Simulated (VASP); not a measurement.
VASP runs on CeHg (space group Pm-3m) share one base input (PBE GGA, plane waves, VASP's PBE PAW potentials (set 64)) and change the settings named in each case.

File POSCAR:
```
CeHg
1
    3.8415200000     0.0000000000     0.0000000000
    0.0000000000     3.8415200000     0.0000000000
    0.0000000000     0.0000000000     3.8415200000
Ce Hg
1 1
Direct
  0.0000000000   0.0000000000   0.0000000000
  0.5000000000   0.5000000000   0.5000000000
```

File KPOINTS:
```
Automatic mesh
0
Gamma
9 9 9
0 0 0
```

### INCAR
```
# general
SYSTEM  = CeHg
PREC    = Accurate
ENCUT   = 400   # plane-wave cut-off (eV)
LREAL   = F
LASPH   = T   # aspherical one-centre terms

# electronic loop
EDIFF   = 1E-6   # SCF stop (eV)
NELM    = 100   # most electronic steps
ALGO    = Normal   # blocked Davidson
LMAXMIX = 6   # l cut-off of mixed one-centre charges

# smearing
ISMEAR  = 1
SIGMA   = 0.1   # width (eV)

# functional
GGA     = PE   # PBE

# spin
ISPIN   = 2

# ions
ISIF    = 2

# output
LWAVE   = F
LCHARG  = F
LORBIT  = 10
```

POTCAR, in this order: Ce Hg (PBE.64 set). Program: vasp_std. The INCAR's line for the spin-polarised start is left out here.

```json
[
 {"change": "base run", "−TS (eV)": "-0.0076", "electronic steps": "18"},
 {"change": "AMIX = 1.0, BMIX = 3.0, IMIX = 4", "−TS (eV)": "-0.0076", "electronic steps": "20"},
 {"change": "AMIX = 0.05, BMIX = 1.0, IMIX = 1", "−TS (eV)": "-0.0075", "electronic steps": "85"},
 {"change": "AMIX = 0.1, BMIX = 1.0, IMIX = 1", "−TS (eV)": "-0.0075", "electronic steps": "47"},
 {"change": "AMIX = 0.6, BMIX = 3.0, IMIX = 4", "−TS (eV)": "-0.0076", "electronic steps": "23"},
 {"change": "AMIX = 0.2, BMIX = 1.0, IMIX = 4", "−TS (eV)": "-0.0076", "electronic steps": "20"}
]
```
 The run has a spin-polarised start. Unless said otherwise, spin-orbit coupling is left out, though it shifts the bands of the heavy elements here.

Left out are runs that ran out of time, are held back, or changed the cell or the kind of run, fixed moments of cells without a moment, rows past the twelfth, gaps on odd meshes, pressures of charged cells and some columns that hardly move. The mixing settings change the path to self-consistency; the tiny spread in −TS is what the SCF stop leaves over, not an effect of the mixing on the converged state.

The structure comes from a computed database's CeHg entry (Pm-3m); how it stands against other phases isn't given here. The cell was not relaxed at this level. The spin order is ferromagnetic, as the start and the one-Ce cell imposed; others were not tried in this run.
